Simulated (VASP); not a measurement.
# CdH2: band edges, masses and strain, part 11 of 11

Aim: the gap of CdH2, the masses at its band edges and their response to strain. The cell is generated by rule, not measured, and may not be a known phase.

VASP 6.6.1, plane waves and PAW; the level of theory is named at each step.

So far, least gap on mesh and path (eV): step 3 (bands on a dense mesh) 1.32; step 12 (k-mesh 10×10×6, points per path segment 16, strain hydrostatic …) 1.29; step 16 (k-mesh 10×10×6, points per path segment 16, strain along x 0.5 %) 1.32; step 20 (k-mesh 10×10×6, points per path segment 16, strain along y 0.5 %) 1.29; step 24 (k-mesh 10×10×6, points per path segment 16, strain along z 0.5 %) 1.33.

The structure was built from a prototype and need not be the compound's stable phase.

## Step 27: Bands with HSE06

This step: HSE06; plane waves and PAW (Cd, H); invented cell (VASP 6.6.1).

A quarter of screened exact exchange corrects much of the semilocal gap error; its cost forces a coarser mesh.

File INCAR:

```
SYSTEM = CdH2
PREC = Accurate
ENCUT = 400
EDIFF = 1E-06
NELM = 100
ISMEAR = 0
SIGMA = 0.02
LREAL = .FALSE.
ALGO = Normal
LHFCALC = .TRUE.
AEXX = 0.25
GGA = PE
HFSCREEN = 0.2
LASPH = .TRUE.
NBANDS = 13
PRECFOCK = Fast
LORBIT = 11
LWAVE = .FALSE.
LCHARG = .FALSE.
KPAR = 4
ISIF = 2
```

File POSCAR:

```
CdH2
1.0
    3.3234005750      0.0000000000      0.0000000000
   -1.6617002870      2.8781493250      0.0000000000
    0.0000000000      0.0000000000      5.6135500000
Cd H
1 2
Direct
    0.0000000000      0.0000000000      0.0000000000
    0.3333333330      0.6666666670      0.1689367842
    0.6666666670      0.3333333330      0.8310632158
```

File KPOINTS:

```
Automatic mesh
0
Gamma
6 6 4
0 0 0
```

File KPOINTS_OPT:

```
Line mode
8
Line-mode
Reciprocal
  0.00000000   0.00000000   0.00000000 GAMMA
  0.50000000   0.00000000   0.00000000 M

  0.50000000   0.00000000   0.00000000 M
  0.33333333   0.33333333   0.00000000 K

  0.33333333   0.33333333   0.00000000 K
  0.00000000   0.00000000   0.00000000 GAMMA

  0.00000000   0.00000000   0.00000000 GAMMA
  0.00000000   0.00000000   0.50000000 A

  0.00000000   0.00000000   0.50000000 A
  0.50000000   0.00000000   0.50000000 L

  0.50000000   0.00000000   0.50000000 L
  0.33333333   0.33333333   0.50000000 H

  0.33333333   0.33333333   0.50000000 H
  0.00000000   0.00000000   0.50000000 A

  0.50000000   0.00000000   0.50000000 L
  0.50000000   0.00000000   0.00000000 M

  0.33333333   0.33333333   0.00000000 K
  0.33333333   0.33333333   0.50000000 H
```

The projector-augmented-wave data sets are Cd and H (PBE family, release 64).

The run starts from files that an earlier step left in the folder.

The run is started by

```
> mpirun -np 4 vasp_std
```

The program printed:

```text
[banner, memory and clock lines left out]
running    4 mpi-ranks, on    1 nodes
 distrk:  each k-point on    1 cores,    4 groups
 distr:  one band on    1 cores,    1 groups

 POSCAR found type information on POSCAR CdH
 POSCAR found :  2 types and       3 ions
 LDA part: xc-table for (Slater+PW92), standard interpolation
 found WAVECAR, reading the header
 POSCAR, INCAR and KPOINTS ok, starting setup
 FFT: planning ... GRIDC
 FFT: planning ... GRID_SOFT
 FFT: planning ... GRID
 reading WAVECAR
 the WAVECAR file was read successfully
 initial charge from wavefunction
 entering main loop
       N       E                     dE             d eps       ncg     rms          rms(c)
DAV:   1    -0.747221620948E+01   -0.74722E+01   -0.49341E-01   654   0.582E+00    0.171E+00
DAV:   2    -0.747461187550E+01   -0.23957E-02   -0.32998E-02   724   0.221E+00    0.765E-01
DAV:   3    -0.747349223204E+01    0.11196E-02   -0.33165E-03   754   0.758E-01    0.437E-01
DAV:   4    -0.747326974644E+01    0.22249E-03   -0.43068E-04   719   0.216E-01    0.267E-01
DAV:   5    -0.747323690008E+01    0.32846E-04   -0.12054E-04   699   0.757E-02    0.163E-01
DAV:   6    -0.747323932187E+01   -0.24218E-05   -0.27710E-05   699   0.339E-02    0.996E-02
DAV:   7    -0.747324173923E+01   -0.24174E-05   -0.47703E-06   679   0.150E-02    0.607E-02
DAV:   8    -0.747324269570E+01   -0.95647E-06   -0.77452E-07   527   0.733E-03
   1 F= -.74732427E+01 E0= -.74732427E+01  d E =-.268618E-17
 Start KPOINTS_OPT (optional k-point list driver)
k-point batch [1-24\72]
       N       E                     dE             ncg
DAV:   1    -0.103430583632E+04   -0.87570E+04      640
DAV:   2    -0.318485844878E+04   -0.21506E+04      754
DAV:   3    -0.325910760976E+04   -0.74249E+02      724
DAV:   4    -0.325957709704E+04   -0.46949E+00      789
DAV:   5    -0.325957929012E+04   -0.21931E-02      779
DAV:   6    -0.325957931321E+04   -0.23092E-04      769
DAV:   7    -0.325957931352E+04   -0.30897E-06      542
[...]
k-point batch [49-72\72]
       N       E                     dE             ncg
DAV:   1    -0.994708849913E+03   -0.11293E+05      640
DAV:   2    -0.313132475657E+04   -0.21366E+04      729
DAV:   3    -0.320876955506E+04   -0.77445E+02      724
DAV:   4    -0.320928933436E+04   -0.51978E+00      759
DAV:   5    -0.320929179309E+04   -0.24587E-02      764
DAV:   6    -0.320929182058E+04   -0.27494E-04      734
DAV:   7    -0.320929182096E+04   -0.37629E-06      532
```

Run time: 7.7 min. Hardware: 4 MPI ranks of AMD EPYC 7R43, shared host; peak memory 1 GiB.

OUTCAR, selected parts (step 27):

```text
   k-points           NKPTS =     24   k-points in BZ     NKDIM =    144   number of bands    NBANDS=     13

   NELECT =      14.0000    total number of electrons

  exchange ACFDT corr.  =         0.00000000  see jH, gK, PRB 81, 115126

 E-fermi :  -2.9286

 k-point     1 :       0.0000    0.0000    0.0000
  band No.  band energies     occupation
    ...
      3     -11.4519      2.00000
      4     -11.1110      2.00000
      5     -11.1110      2.00000
      6      -9.7409      2.00000
      7      -4.8416      2.00000
      8       2.8860      0.00000
      9       7.2914      0.00000
     10       8.8447      0.00000
     11      11.9628      0.00000
     12      11.9628      0.00000
    ...

  Total       -1.8252775     -1.8252775     -0.2913203     -0.0000000      0.0000000      0.0000000
  in kB      -54.4635403    -54.4635403     -8.6925602     -0.0000000      0.0000000      0.0000000
  external PRESSURE =     -39.2065469 kB  Pullay stress =       0.0000000 kB

 POSITION                                       TOTAL-FORCE (eV/Angst)
 -----------------------------------------------------------------------------------
      0.00000      0.00000      0.00000        -0.000000      0.000000      0.000000
     -0.00000      1.91877      0.94834         0.000000      0.000000     -0.011194
      1.66170      0.95938      4.66521        -0.000000      0.000000      0.011194
 -----------------------------------------------------------------------------------
    total drift:                               -0.000002     -0.000001     -0.000077

  FREE ENERGIE OF THE ION-ELECTRON SYSTEM (eV)
  ---------------------------------------------------
  free  energy   TOTEN  =        -7.4732426957 eV

  energy  without entropy=       -7.4732426957  energy(sigma->0) =       -7.47324270

[... 7 parts as in an earlier step ...]

[... 9 further parts left out ...]
```

The PAW data sets were made with PBE, which is usual practice but a small mismatch for other functionals.

This step gave:

* SCF cycles: 8
* free energy (TOTEN): -7.473 eV
* Fermi energy: -2.929 eV
* pressure: -3.921 GPa
* least gap on mesh and path: 2.420 eV
* least direct gap on mesh and path: 3.347 eV
* valence top at k: 0.2381, 0.2381, 0
* least direct gap at k: 0.2857, 0.2857, 0

Electronic bands along the path, in eV, zero at the valence-band top; v1 is the highest filled band, c1 the lowest empty one:

```
          point     v4     v3     v2     v1    c1     c2     c3     c4
              Γ  -8.33  -8.33  -6.96  -2.06  5.67  10.07  11.62  14.74
0.43 of the way  -8.48  -8.35  -6.26  -1.04  6.44   7.32   9.24  11.88
              M  -8.32  -8.10  -3.42  -0.91  4.39   5.88   9.64   9.75
0.43 of the way  -8.33  -8.24  -2.94  -0.81  3.83   6.27   8.15   9.90
              K  -8.50  -8.36  -1.31  -1.31  2.42   7.78   7.78   8.00
0.57 of the way  -8.43  -8.34  -5.97  -0.77  6.70   7.30   7.62  11.51
              Γ  -8.33  -8.33  -6.96  -2.06  5.67  10.07  11.62  14.74
0.43 of the way  -8.33  -8.33  -6.92  -2.25  6.19  10.06  11.66  14.80
              A  -8.33  -8.33  -6.84  -2.54  7.20   9.95  12.16  12.72
0.43 of the way  -8.48  -8.35  -6.15  -1.48  6.63   8.40  10.41  11.63
              L  -8.31  -8.10  -3.36  -0.84  4.06   5.00   9.88  10.62
0.43 of the way  -8.32  -8.24  -2.88  -0.76  3.73   5.37   7.60  10.24
              H  -8.50  -8.36  -1.27  -1.27  2.59   6.88   7.01   7.01
0.43 of the way  -8.45  -8.26  -4.96  -0.49  5.63   5.79   9.51  10.88
              A  -8.33  -8.33  -6.84  -2.54  7.20   9.95  12.16  12.72
      jump to L  -8.31  -8.10  -3.36  -0.84  4.06   5.00   9.88  10.62
0.43 of the way  -8.31  -8.10  -3.38  -0.87  4.17   5.30   9.83  10.18
              M  -8.32  -8.10  -3.42  -0.91  4.39   5.88   9.64   9.75
      jump to K  -8.50  -8.36  -1.31  -1.31  2.42   7.78   7.78   8.00
0.43 of the way  -8.50  -8.36  -1.29  -1.29  2.48   7.42   7.42   7.49
              H  -8.50  -8.36  -1.27  -1.27  2.59   6.88   7.01   7.01
```

Of the projections kept (Cd, H), the largest for each band there; the rest of the weight can lie on other orbitals:

```
point       v4       v3       v2       v1       c1       c2       c3       c4
    Γ  Cd 1.00  Cd 1.00  Cd 0.77   H 0.74  Cd 0.92   H 0.74   H 0.67  Cd 0.95
    M  Cd 1.00  Cd 1.00   H 0.64  Cd 0.66  Cd 0.62  Cd 0.81  Cd 0.80  Cd 0.92
    K  Cd 1.00  Cd 1.00   H 0.55   H 0.55  Cd 0.98  Cd 0.63  Cd 0.63  Cd 0.96
    Γ  Cd 1.00  Cd 1.00  Cd 0.77   H 0.74  Cd 0.92   H 0.74   H 0.67  Cd 0.95
    A  Cd 1.00  Cd 1.00  Cd 0.77   H 0.73   H 1.00  Cd 0.60  Cd 0.71   H 0.66
    L  Cd 1.00  Cd 1.00   H 0.64  Cd 0.65  Cd 0.68  Cd 0.84  Cd 0.93  Cd 0.63
```

The electronic bands as a text plot (rows in eV, shown from -8.0 to 7.0 only):

```
    6.7 |   +  +   ++ ++ +++     +    + +     ++    ++          +
    6.1 |  +    +++     +   ++  +             + ++ +        +
    5.4 |++  +           +    ++       + +  ++    ++      ++
    4.8 |     +                           ++             +
    4.2 |      ++++     +               + +++     +      ++++
    3.6 |          +                     +   +
    2.9 |           + ++                      + ++
    2.3 |            +                         +             ++++
    1.7 |
    1.1 |
    0.4 |
   -0.2 |     *       ****              *       ****
   -0.8 |   ** ******     **           * ******          ****
   -1.4 |  *         *      *         *        *    **       ****
   -2.1 |**         *        ****    *        *       **
   -2.7 |          *  **         ****        *  **      *
   -3.3 |       ***                       ***            ****
   -3.9 |      *        *                *        *
   -4.6 |     *                         *
   -5.2 |                *                         *
   -5.8 |    *            **           *            **
   -6.4 |  **               *        **               *
   -7.1 |**                  ********                  **
   -7.7 |
         Γ      M    K        Γ   A       L    H       A|L M|K  H
```

At this level the gap is 2.42 eV.

## Step 28: Summary of results

```json
{
  "gap, PBE": "1.32 eV",
  "gap with spin-orbit coupling": "1.33 eV",
  "gap, HSE06 without spin-orbit coupling": "2.42 eV",
  "electron masses, over edge bands and x, y, z, with spin-orbit coupling": "0.21 to 3.8 electron masses",
  "hole masses, over edge bands and x, y, z, with spin-orbit coupling": "0.47 to 4.3 electron masses",
  "mean electronic dielectric constant": "5.63"
}
```

In this P-3m1 structure, which need not be the stable phase, the PBE gap is 1.32 eV and indirect; the smallest direct gap is 2.21 eV. Spin-orbit coupling changes the gap by +0.00 eV. HSE06, on a coarser mesh, gives 2.42 eV, 1.10 eV more. The two step lengths give masses within 527 % of each other, so some bands are far from parabolic or cross near the edge, and a single mass describes them poorly. An edge lies off the Cartesian axes of reciprocal space, where x, y and z need not be principal axes, so masses along them can mix longitudinal and transverse values. Stretching all axes by 0.5 % moves the gap by -40 meV. Where a small direct gap sets a mass, a semilocal functional that makes the gap too small makes the mass too light; phonons, excitons and temperature are left out.

[Lines on the potential files, build, host, timing and source positions are cut from VASP's logs without a mark.]

[Logs are printed without paths, hosts, clocks, repeated set-up lines and the standing remarks that a program may print on its own settings, such as how far it seeks lower states.]

[Hosts, paths, dates, database ids (printed as entryN), source tags and the programs' standing remarks are cut or masked in the printed files.]

[In band tables of VASP the shares of atoms and orbitals are scaled to a sum of 1 inside the atoms' spheres.]
